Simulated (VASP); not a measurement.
Computed with PBE GGA with spin-orbit coupling, VASP's PBE PAW potentials (set 64) (plane waves; VASP).

Input for VASP

File KPOINTS:
```
Automatic mesh
0
Gamma
8 8 8
0 0 0
```

**INCAR**
```
GGA_COMPAT = .FALSE.
ALGO = Normal
LNONCOLLINEAR = .TRUE.
LASPH = .TRUE.
MAGMOM = 0.0 0.0 0.0
GGA = PE   ! PBE
SIGMA = 0.136
LSORBIT = .TRUE.
PREC = Accurate
ENCUT = 300
EDIFF = 1E-6   ! SCF stop (eV)
LWAVE = .FALSE.
LORBIT = 11
LMAXMIX = 4   ! l cut-off of mixed one-centre charges
SYSTEM = Ba
LCHARG = .FALSE.
ISIF = 2   ! forces and stress, cell fixed
LREAL = .FALSE.
NELM = 100
ISMEAR = -1   ! Fermi-Dirac
```

### POSCAR
```
Ba
1
   -2.5100000000     2.5100000000     2.5100000000
    2.5100000000    -2.5100000000     2.5100000000
    2.5100000000     2.5100000000    -2.5100000000
Ba
1
Direct
  0.0000000000   0.0000000000   0.0000000000
```

POTCAR, in this order: Ba_sv (PBE.64 set). Program: vasp_ncl.

The resulting files:

File OSZICAR:
```
       N       E                     dE             d eps       ncg     rms          rms(c)
DAV:   1     0.507367492658E+02    0.50737E+02   -0.30982E+03  1044   0.595E+02
DAV:   2     0.116432554890E+01   -0.49572E+02   -0.48291E+02  1408   0.152E+02
DAV:   3    -0.204380374910E+01   -0.32081E+01   -0.31971E+01  1518   0.377E+01
DAV:   4    -0.214507114638E+01   -0.10127E+00   -0.10118E+00  1542   0.533E+00
DAV:   5    -0.214769568083E+01   -0.26245E-02   -0.26245E-02  1524   0.639E-01    0.164E+00
DAV:   6    -0.214755651631E+01    0.13916E-03   -0.25041E-03  1406   0.562E-01    0.979E-01
DAV:   7    -0.214805641231E+01   -0.49990E-03   -0.52040E-03  1192   0.820E-01    0.179E-01
DAV:   8    -0.214813356609E+01   -0.77154E-04   -0.19027E-04  1740   0.796E-02    0.349E-02
DAV:   9    -0.214822527164E+01   -0.91706E-04   -0.50813E-05  1242   0.508E-02    0.112E-02
DAV:  10    -0.214823431399E+01   -0.90424E-05   -0.99089E-06  1388   0.215E-02    0.269E-03
DAV:  11    -0.214823368181E+01    0.63219E-06   -0.11106E-06  1072   0.947E-03
   1 F= -.21482337E+01 E0= -.21046409E+01  d E =-.871856E-01  mag=    -0.0000     0.0000     0.0000
```

**OUTCAR**
```
------------------------ aborting loop because EDIFF is reached ----------------------------------------
  FORCE on cell =-STRESS in cart. coord.  units (eV):
  Direction    XX          YY          ZZ          XY          YZ          ZX
  --------------------------------------------------------------------------------------
  Total        0.0226635      0.0226635      0.0226635      0.0000000      0.0000000     -0.0000000
  in kB        0.5740579      0.5740579      0.5740579      0.0000000      0.0000000     -0.0000000
  external PRESSURE =       0.5740579 kB  Pullay stress =       0.0000000 kB
  volume of cell :       63.25
      direct lattice vectors                 reciprocal lattice vectors
    -2.510000000  2.510000000  2.510000000     0.000000000  0.199203187  0.199203187
     2.510000000 -2.510000000  2.510000000     0.199203187  0.000000000  0.199203187
     2.510000000  2.510000000 -2.510000000     0.199203187  0.199203187  0.000000000
 POSITION                                       TOTAL-FORCE (eV/Angst)
 -----------------------------------------------------------------------------------
      0.00000      0.00000      0.00000        -0.000000     -0.000000     -0.000000
 -----------------------------------------------------------------------------------
    total drift:                                0.000000      0.000000      0.000000
  FREE ENERGIE OF THE ION-ELECTRON SYSTEM (eV)
  ---------------------------------------------------
  free  energy   TOTEN  =        -2.1482336818 eV

  energy  without entropy=       -2.0610480675  energy(sigma->0) =       -2.10464087

 total charge

# of ion       s       p       d       tot
------------------------------------------
    1        2.066   5.548   0.277   7.892

 magnetization (x)

# of ion       s       p       d       tot
------------------------------------------
    1       -0.000   0.000   0.000  -0.000

 magnetization (y)

# of ion       s       p       d       tot
------------------------------------------
    1        0.000   0.000   0.000   0.000

 magnetization (z)

# of ion       s       p       d       tot
------------------------------------------
    1        0.000   0.000   0.000   0.000

 Ion:    1  E_soc:     -0.3982974
```
(Selected blocks of OUTCAR.)

At this cut-off the stress carries a Pulay error, which pulls relaxed volumes low.

The structure is a typed Ba crystal. The cell was not relaxed at this level. The run is one of a series of settings (GGA_COMPAT = .FALSE., LNONCOLLINEAR = .TRUE., LSORBIT = .TRUE., MAGMOM = 0.0 0.0 0.0, program vasp_ncl against the base run), some of them coarse on purpose.
